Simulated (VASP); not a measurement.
# Initial- and final-state core-level shifts of Al5Ir3, part 3 of 3

Which atoms of Al5Ir3 bind their core electrons more tightly, and does the hole change the order?

VASP 6.6.1, plane waves and PAW; the level of theory is named at each step.

Still holding for the runs below: This run has no spin polarisation.

So far. Step 2 (Relaxation): At PBE, with these data sets, the largest force is down to 0.034 eV/Å. Step 4 (Core hole, atom Al1, shell 2p): This is the reference for holes on Al.

## 5. Core hole, atom Al2, shell 2p

Level of this step: final-state core hole with the electron kept at the Fermi level, PBE; plane waves and PAW (Al, Al, Ir) (VASP).

The same hole on the next atom.

Input file INCAR:

```
SYSTEM = Al5Ir3
PREC = Normal
ENCUT = 330
EDIFF = 1E-05
NELM = 120
ISMEAR = 0
SIGMA = 0.1
LREAL = Auto
ALGO = Fast
GGA = PE
NBANDS = 58
LASPH = .TRUE.
LWAVE = .FALSE.
LCHARG = .FALSE.
KPAR = 8
ICORELEVEL = 2
CLNT = 1
CLN = 2
CLL = 1
CLZ = 1
ISIF = 0
```

Input file POSCAR:

```
Al5Ir3
1.0
   -7.9558933610      0.0000000000      0.0000000000
    5.9669200207     -5.9669200207      3.9779466805
    7.9558933610      7.9558933610      0.0000000000
Al Al Ir
1 9 6
Direct
    0.9739385890      0.4869369610      0.6245986755
    0.9961764541      0.4807640179      0.1544447622
    0.0281788607      0.0041410573      0.9904453645
    0.9603801433      0.9966189988      0.2390078763
    0.9570335407      0.9737513368      0.4798643249
    0.4757797562      0.4881080965      0.1041223182
    0.5140301463      0.5377281562      0.5837722145
    0.5617600541      0.5286865622      0.8893532544
    0.4957943201      0.9971919301      0.5104395448
    0.5291920860      0.0150746734      0.7817924906
    0.0377532838      0.5470194790      0.4198634463
    0.8940909392      0.4241377914      0.8286753880
    0.0174178574      0.0438338525      0.7365200726
    0.5035026407      0.4696114589      0.3411236890
    0.5029323140      0.9918384160      0.0038904810
    0.5520390142      0.0145572120      0.3120860973
```

Input file KPOINTS:

```
Automatic mesh
0
Gamma
8 5 5
0 0 0
```

Potentials, in the order of the species: Al, Al and Ir (PBE family, release 64).

Started as:

```
$ mpirun -np 8 vasp_std
```

What it wrote:

```text
[... set-up lines as in an earlier step ...]
 entering main loop
       N       E                     dE             d eps       ncg     rms          rms(c)
DAV:   1     0.368087583477E+03    0.36809E+03   -0.25258E+04 11716   0.890E+02
DAV:   2    -0.753291696574E+02   -0.44342E+03   -0.40924E+03 11870   0.290E+02
DAV:   3    -0.113916014469E+03   -0.38587E+02   -0.36222E+02 15424   0.698E+01
DAV:   4    -0.115468408479E+03   -0.15524E+01   -0.15350E+01 15136   0.159E+01
[...]
RMM:  14    -0.108097969630E+03   -0.67491E-04   -0.11049E-03 16304   0.134E-01    0.852E-02
RMM:  15    -0.108097971835E+03   -0.22050E-05   -0.25788E-04 16462   0.550E-02    0.792E-02
RMM:  16    -0.108097968305E+03    0.35296E-05   -0.45698E-05 11261   0.251E-02
   1 F= -.10809797E+03 E0= -.10808673E+03  d E =-.224768E-01
```

It took 3.2 min on 8 MPI ranks of Intel Xeon Platinum 8488C (Sapphire Rapids), shared host; peak memory 4.7 GiB.

OUTCAR, selected parts (step 5):

```text
 POSITION                                       TOTAL-FORCE (eV/Angst)
 -----------------------------------------------------------------------------------
      0.12620      2.06373      1.93701         0.189235     -0.168205      0.091972
     -3.82805     -1.63993      1.91245        -0.075485     -0.067148     -0.019754
      7.68040      7.85517      0.01647         0.040978      0.064866     -0.057148
      0.20759     -4.04522      3.96450        -0.243905     -0.151198     -0.200747
      2.01399     -1.99255      3.87353        -0.009289     -0.061089     -0.052927
     -0.04436     -2.08412      1.94167         0.003038     -0.052760      0.051120
      3.76344      1.43585      2.13905         0.143461      0.015352      0.032089
      5.76093      3.92097      2.10309         0.103214     -0.090444      0.061517
      6.06668     -1.88916      3.96678         0.038942     -0.097622      0.022792
      2.09961      6.12991      0.05997        -0.029499      0.000701      0.064811
      6.30405      0.07637      2.17601         0.266459      0.283759      0.059827
      2.01036      4.06206      1.68720        -0.134976     -0.166050     -0.056919
      5.98265      5.59812      0.17437         0.135278     -0.040294      0.120393
      1.51026     -0.08819      1.86809        -0.397155      0.673786      0.081750
      1.94790     -5.88727      3.94548        -0.418224     -0.057237     -0.303445
     -1.82218      2.39606      0.05791         0.387928     -0.086419      0.104668
 -----------------------------------------------------------------------------------
    total drift:                               -0.029106      0.000286      0.002382

  FREE ENERGIE OF THE ION-ELECTRON SYSTEM (eV)
  ---------------------------------------------------
  free  energy   TOTEN  =      -108.0979683051 eV

  energy  without entropy=     -108.0754914860  energy(sigma->0) =     -108.08672990

[... 2 parts as in an earlier step ...]

[... 1 further part left out ...]
[key lines of the parts left out:]
E-fermi :   8.2544
```

Against the hole on Al1 the energy differs by -0.10 eV.

## 6. Core hole, atom Ir11, shell 4f

This step: final-state core hole with the electron kept at the Fermi level, PBE; plane waves and PAW (Ir, Al, Ir) (VASP 6.6.1).

System of this step: Al5Ir3. The cell holds 16 atoms: 6 Ir and 10 Al. Cell: a = 7.956 Å, b = 9.329 Å, c = 11.251 Å, α = 90.0°, β = 135.0°, γ = 129.8°. It derives from Al and Ir. Random alloy: site Al, solute Ir, share 0.375, order random, lattice volume linear between typed atomic volumes.

A core electron of Ir11 (4f) is moved to the Fermi level; this atom comes first in POSCAR as a species of its own.

INCAR, as its differences from that of step 5:

```diff
@@ -17,4 +17,4 @@
 CLNT = 1
-CLN = 2
-CLL = 1
+CLN = 4
+CLL = 3
 CLZ = 1
```

POSCAR, as its differences from that of step 5:

```diff
@@ -5,7 +5,8 @@
     7.9558933610      7.9558933610      0.0000000000
-Al Al Ir
-1 9 6
+Ir Al Ir
+1 10 5
 Direct
+    0.0377532838      0.5470194790      0.4198634463
+    0.9961764541      0.4807640179      0.1544447622
     0.9739385890      0.4869369610      0.6245986755
-    0.9961764541      0.4807640179      0.1544447622
     0.0281788607      0.0041410573      0.9904453645
@@ -18,3 +19,2 @@
     0.5291920860      0.0150746734      0.7817924906
-    0.0377532838      0.5470194790      0.4198634463
     0.8940909392      0.4241377914      0.8286753880
```

KPOINTS is that of step 5.

Potentials, in the order of the species: Ir, Al and Ir (PBE family, release 64).

Started as:

```
$ mpirun -np 8 vasp_std
```

What it wrote:

```text
[banner, memory and clock lines left out]
running    8 mpi-ranks, on    1 nodes
[...]
[... a notice as in an earlier step ...]

 LDA part: xc-table for (Slater+PW92), standard interpolation
 [... a notice as in an earlier step ...]

 POSCAR, INCAR and KPOINTS ok, starting setup
[...]
entering main loop
       N       E                     dE             d eps       ncg     rms          rms(c)
DAV:   1     0.283076035256E+03    0.28308E+03   -0.25661E+04 11716   0.892E+02
DAV:   2    -0.167015888398E+03   -0.45009E+03   -0.41654E+03 11880   0.289E+02
DAV:   3    -0.202913222381E+03   -0.35897E+02   -0.33834E+02 14992   0.700E+01
DAV:   4    -0.204233477849E+03   -0.13203E+01   -0.13069E+01 14600   0.152E+01
[...]
RMM:  15    -0.195838366967E+03    0.42454E-05   -0.22644E-04 13891   0.731E-02    0.508E-02
RMM:  16    -0.195838369298E+03   -0.23314E-05   -0.10012E-04 13811   0.398E-02    0.153E-02
RMM:  17    -0.195838370991E+03   -0.16928E-05   -0.20663E-05  8095   0.189E-02
   1 F= -.19583837E+03 E0= -.19582851E+03  d E =-.197225E-01
```

It took 2.8 min on 8 MPI ranks; peak memory 4.8 GiB; 22 min of CPU time.

OUTCAR, selected parts (step 6):

```text
 POSITION                                       TOTAL-FORCE (eV/Angst)
 -----------------------------------------------------------------------------------
      6.30405      0.07637      2.17601        -0.497943      0.008910      0.004517
     -3.82805     -1.63993      1.91245        -0.286141     -0.187973     -0.050874
      0.12620      2.06373      1.93701         0.193675      0.343565     -0.145894
      7.68040      7.85517      0.01647        -0.006044      0.378681      0.065558
      0.20759     -4.04522      3.96450        -0.014801      0.014187     -0.036565
      2.01399     -1.99255      3.87353        -0.080847     -0.103578     -0.037163
     -0.04436     -2.08412      1.94167         0.213367     -0.293100      0.065728
      3.76344      1.43585      2.13905        -0.208412      0.158058     -0.066607
      5.76093      3.92097      2.10309         0.078422     -0.095363      0.165482
      6.06668     -1.88916      3.96678        -0.041901     -0.445384      0.235034
      2.09961      6.12991      0.05997         0.407828     -0.042554      0.257803
      2.01036      4.06206      1.68720        -0.069089      0.156840     -0.169967
      5.98265      5.59812      0.17437         0.312731      0.176822     -0.056383
      1.51026     -0.08819      1.86809         0.018372      0.014264     -0.095401
      1.94790     -5.88727      3.94548        -0.073416     -0.121348     -0.099516
     -1.82218      2.39606      0.05791         0.054200      0.037973     -0.035752
 -----------------------------------------------------------------------------------
    total drift:                               -0.028803      0.000654     -0.005071

  FREE ENERGIE OF THE ION-ELECTRON SYSTEM (eV)
  ---------------------------------------------------
  free  energy   TOTEN  =      -195.8383709911 eV

  energy  without entropy=     -195.8186484548  energy(sigma->0) =     -195.82850972

[... 2 parts as in an earlier step ...]

[... 1 further part left out ...]
[key lines of the parts left out:]
E-fermi :   8.1952
```

This is the reference for holes on Ir.

## 7. Core hole, atom Ir12, shell 4f

The same hole on the next atom.

INCAR is that of step 6.

POSCAR, as its differences from that of step 6:

```diff
@@ -8,3 +8,3 @@
 Direct
-    0.0377532838      0.5470194790      0.4198634463
+    0.8940909392      0.4241377914      0.8286753880
     0.9961764541      0.4807640179      0.1544447622
@@ -19,3 +19,3 @@
     0.5291920860      0.0150746734      0.7817924906
-    0.8940909392      0.4241377914      0.8286753880
+    0.0377532838      0.5470194790      0.4198634463
     0.0174178574      0.0438338525      0.7365200726
```

KPOINTS is that of step 6.

Started as:

```
$ mpirun -np 8 vasp_std
```

What it wrote:

```text
[... set-up lines as in an earlier step ...]
 entering main loop
       N       E                     dE             d eps       ncg     rms          rms(c)
DAV:   1     0.282788858339E+03    0.28279E+03   -0.25653E+04 11716   0.892E+02
DAV:   2    -0.167306875882E+03   -0.45010E+03   -0.41654E+03 11882   0.289E+02
DAV:   3    -0.202958875405E+03   -0.35652E+02   -0.33583E+02 14944   0.699E+01
DAV:   4    -0.204318077798E+03   -0.13592E+01   -0.13447E+01 14640   0.155E+01
[...]
RMM:  14    -0.195812695185E+03    0.20877E-04   -0.10003E-03 14214   0.134E-01    0.134E-01
RMM:  15    -0.195812690091E+03    0.50946E-05   -0.28823E-04 14332   0.758E-02    0.465E-02
RMM:  16    -0.195812691423E+03   -0.13327E-05   -0.87421E-05 13584   0.383E-02
   1 F= -.19581269E+03 E0= -.19579952E+03  d E =-.263475E-01
```

It took 2.7 min on 8 MPI ranks; peak memory 4.8 GiB.

From OUTCAR (step 7):

```text
 POSITION                                       TOTAL-FORCE (eV/Angst)
 -----------------------------------------------------------------------------------
      2.01036      4.06206      1.68720         0.179097      0.017716      0.138252
     -3.82805     -1.63993      1.91245         0.168741      0.102923      0.036939
      0.12620      2.06373      1.93701        -0.256540     -0.191917      0.107457
      7.68040      7.85517      0.01647        -0.015246      0.034855     -0.027826
      0.20759     -4.04522      3.96450        -0.177501     -0.306827     -0.155644
      2.01399     -1.99255      3.87353         0.319916      0.082499     -0.142006
     -0.04436     -2.08412      1.94167        -0.271234      0.212249      0.080238
      3.76344      1.43585      2.13905         0.191371     -0.178723      0.108621
      5.76093      3.92097      2.10309         0.082114     -0.037586      0.082058
      6.06668     -1.88916      3.96678        -0.276526     -0.082991     -0.334626
      2.09961      6.12991      0.05997        -0.028325      0.359818     -0.205034
      6.30405      0.07637      2.17601         0.006530     -0.109040      0.193614
      5.98265      5.59812      0.17437         0.077071     -0.023840      0.060128
      1.51026     -0.08819      1.86809        -0.009567      0.006836      0.148781
      1.94790     -5.88727      3.94548        -0.076986      0.025896     -0.110312
     -1.82218      2.39606      0.05791         0.087085      0.088130      0.019359
 -----------------------------------------------------------------------------------
    total drift:                               -0.028391      0.005545      0.005348

  FREE ENERGIE OF THE ION-ELECTRON SYSTEM (eV)
  ---------------------------------------------------
  free  energy   TOTEN  =      -195.8126914234 eV

  energy  without entropy=     -195.7863439302  energy(sigma->0) =     -195.79951768

[... 2 parts as in an earlier step ...]

[... 1 further part left out ...]
[key lines of the parts left out:]
E-fermi :   8.1906
```

Against the hole on Ir11 the energy differs by +0.03 eV.

## 8. Summary

This step: core-level shifts, PBE; plane waves and PAW (VASP 6.6.1).

Derived from the runs above.

A positive shift is a higher binding energy. Cost is wall time times ranks on a shared host. Core-level shifts:

```tsv
atom	region	shell	Kohn-Sham level below the Fermi level (eV)	initial-state shift (eV)	final-state shift (eV)	shifts are from	cost (core minutes)
Al1		2p	64.8	0	0	Al1	25.35
Al2		2p	64.78	-0.02	-0.1027	Al1	25.61
Ir11		4f	56.26	0	0	Ir11	22.13
Ir12		4f	56.27	0.0105	0.02899	Ir11	21.6
```

## 9. Summary of results

| Quantity | Value |
| --- | --- |
| Al2 2p, from Al1 | initial state -0.02 eV, final state -0.10 eV |
| Ir12 4f, from Ir11 | initial state +0.01 eV, final state +0.03 eV |

**Reading.** Against Al1, Al2 is shifted by -0.02 eV in the initial state and by -0.10 eV with the hole; against Ir11, Ir12 is shifted by +0.01 eV in the initial state and by +0.03 eV with the hole (energies extrapolated to zero smearing). Only these atoms were given a hole, so other sites aren't ranked. The difference of the two pictures holds the screening of the hole, but also the cell's limits: holes repeat 4.9 Å apart, and the electron from the core stays in the cell. Cell size, mesh and smearing weren't varied between the hole runs. The other core electrons are frozen, spin-orbit splitting and multiplets are absent, and only shifts between atoms of one element are meaningful. Not tabulated here, as repeats of values shown or as unfit to read for their mesh, reference level or band range: core levels (core hole).

[Lines on the potential files, build, host, timing and source positions are cut from VASP's logs without a mark.]

[Logs are printed without paths, hosts, clocks, repeated set-up lines and the standing remarks that a program may print on its own settings, such as how far it seeks lower states.]

[Hosts, paths, dates, database ids (printed as entryN), source tags and the programs' standing remarks are cut or masked in the printed files.]
